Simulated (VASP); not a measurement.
All values below come from LDA (Ceperley-Alder, Perdew-Zunger) with spin-orbit coupling, VASP's LDA PAW potentials (set 64) (plane waves; VASP).

The input files of a VASP run:

### KPOINTS_OPT
```
k-points along high-symmetry lines
5
Line-mode
Reciprocal
  0.000000   0.000000   0.000000 ! GAMMA
  0.500000   0.000000   0.000000 ! M

  0.500000   0.000000   0.000000 ! M
  0.333333   0.333333   0.000000 ! K

  0.333333   0.333333   0.000000 ! K
  0.000000   0.000000   0.000000 ! GAMMA

  0.000000   0.000000   0.000000 ! GAMMA
  0.000000   0.000000   0.500000 ! A

  0.000000   0.000000   0.500000 ! A
  0.500000   0.000000   0.500000 ! L

  0.500000   0.000000   0.500000 ! L
  0.333333   0.333333   0.500000 ! H

  0.333333   0.333333   0.500000 ! H
  0.000000   0.000000   0.500000 ! A

  0.500000   0.000000   0.500000 ! L
  0.500000   0.000000   0.000000 ! M

  0.333333   0.333333   0.500000 ! H
  0.333333   0.333333   0.000000 ! K
```

INCAR:
```
ALGO = Normal
EDIFF = 1E-6
ENCUT = 520
GGA_COMPAT = F
ISMEAR = 0
LASPH = T
LCHARG = F
LMAXMIX = 4
LREAL = F
LSORBIT = T
LWAVE = F
MAGMOM = 0 0 0 0 0 0 0 0 0 0 0 0
NELM = 100
PREC = Accurate
SIGMA = 0.05
SYSTEM = InGaN2
```

KPOINTS:
```
Automatic mesh
0
Gamma
7 7 4
0 0 0
```

File POSCAR:
```
InGaN2
1
    3.3264679891    -0.0000000000     0.0000000000
   -1.6632339945     2.8808053202     0.0000000000
    0.0000000000     0.0000000000     5.4561992354
In Ga N
1 1 2
Direct
  0.0000000000   0.0000000000   0.9971156582
  0.6666670000   0.3333330000   0.4959244872
  0.6666670000   0.3333330000   0.1460448234
  0.0000000000   0.0000000000   0.6025150312
```

POTCAR, in this order: In_d Ga_d N (LDA.64 set). Program: vasp_ncl.

Output of the run:

### OSZICAR
```
       N       E                     dE             d eps       ncg     rms          rms(c)
DAV:   1     0.416059716297E+03    0.41606E+03   -0.16764E+04  4436   0.268E+03
DAV:   2     0.560706894792E+02   -0.35999E+03   -0.34762E+03  4336   0.664E+02
DAV:   3    -0.233797816727E+02   -0.79450E+02   -0.77200E+02  4836   0.251E+02
DAV:   4    -0.302403796425E+02   -0.68606E+01   -0.67972E+01  5592   0.729E+01
DAV:   5    -0.304394357995E+02   -0.19906E+00   -0.19846E+00  6232   0.135E+01    0.135E+01
DAV:   6    -0.259989168414E+02    0.44405E+01   -0.17129E+01  8184   0.625E+01    0.941E+00
DAV:   7    -0.261239988335E+02   -0.12508E+00   -0.23749E+00  4668   0.119E+01    0.309E+00
DAV:   8    -0.260723173644E+02    0.51681E-01   -0.19000E-01  6536   0.593E+00    0.165E+00
DAV:   9    -0.260531398945E+02    0.19177E-01   -0.38421E-02  6628   0.403E+00    0.618E-01
DAV:  10    -0.260526255845E+02    0.51431E-03   -0.38379E-03  5712   0.797E-01    0.356E-01
DAV:  11    -0.260523667245E+02    0.25886E-03   -0.73272E-04  7728   0.465E-01    0.237E-01
DAV:  12    -0.260523417414E+02    0.24983E-04   -0.44671E-04  7812   0.437E-01    0.587E-02
DAV:  13    -0.260523443146E+02   -0.25732E-05   -0.88675E-05  6280   0.203E-01    0.368E-02
DAV:  14    -0.260523440909E+02    0.22375E-06   -0.10425E-05  6132   0.392E-02    0.207E-02
DAV:  15    -0.260523441005E+02   -0.96825E-08   -0.61875E-07  2768   0.116E-02
   1 F= -.26052344E+02 E0= -.26052344E+02  d E =-.262677E-11  mag=    -0.0000     0.0000    -0.0000
       N       E                     dE             ncg
```

**OUTCAR**
```
------------------------ aborting loop because EDIFF is reached ----------------------------------------
  FORCE on cell =-STRESS in cart. coord.  units (eV):
  Direction    XX          YY          ZZ          XY          YZ          ZX
  --------------------------------------------------------------------------------------
  Total       -0.0454100     -0.0454099     -0.0156301     -0.0000000      0.0000000      0.0000000
  in kB       -1.3914710     -1.3914705     -0.4789435     -0.0000000      0.0000000      0.0000000
  external PRESSURE =      -1.0872950 kB  Pullay stress =       0.0000000 kB
  volume of cell :       52.29
      direct lattice vectors                 reciprocal lattice vectors
     3.326467989  0.000000000  0.000000000     0.300619156  0.173562579  0.000000000
    -1.663233995  2.880805320  0.000000000     0.000000000  0.347125157  0.000000000
     0.000000000  0.000000000  5.456199235     0.000000000  0.000000000  0.183277765
 POSITION                                       TOTAL-FORCE (eV/Angst)
 -----------------------------------------------------------------------------------
      0.00000      0.00000      5.44046         0.000000      0.000000     -0.017611
      1.66324      0.96027      2.70586         0.000000     -0.000000     -0.001023
      1.66324      0.96027      0.79685        -0.000000      0.000000      0.001433
      0.00000      0.00000      3.28744         0.000000      0.000000      0.017201
 -----------------------------------------------------------------------------------
    total drift:                               -0.001515      0.000869     -0.000825
  FREE ENERGIE OF THE ION-ELECTRON SYSTEM (eV)
  ---------------------------------------------------
  free  energy   TOTEN  =       -26.0523441005 eV

  energy  without entropy=      -26.0523441005  energy(sigma->0) =      -26.05234410

 Ion:    1  E_soc:     -0.0721662

 Ion:    2  E_soc:     -0.0108426

 Ion:    3  E_soc:     -0.0001762

 Ion:    4  E_soc:     -0.0001191
```
(Selected blocks of OUTCAR.)

The structure comes from a computed database's InGaN2 entry (P3m1); how it stands against other phases isn't given here. It was relaxed first, which changed the volume by -6 %.
